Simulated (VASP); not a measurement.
A 63-atom supercell of CdTe (zinc blende) holds Te vacancy in charge state +2. It is relaxed twice, once without spin polarisation (0 μB) and once with the total moment held at 2 μB. These are PBE GGA, VASP's PBE PAW potentials (set 64) (plane waves; VASP) values and carry that method's errors. Run with PREC = Normal, LREAL = Auto, ISYM = 0, NELECT = 568.0, EDIFF = 1E-5, 400 eV cut-off, 1×1×1 Γ-centred mesh, Gaussian smearing of 0.050 eV, potentials Cd Te.

The cell is charged, with a uniform compensating background. The supercell is sampled at Γ alone, which is coarse: total energies, pressure and levels can be off, energies of defects by several tenths of an eV.

**Question.** Which spin state lies lower, and by how much?

**Answer.** The state with 0 μB lies lower, by 0.57 eV. At 2 μB the moment is spread thinly over all atoms and doesn't sit at the vacancy: an electron has been lifted across the gap, so the cost is close to the 0.59 eV between the filled and empty levels at 0 μB. PBE makes this gap too small.

The cell is a supercell with a defect, built from CdTe (zinc blende).
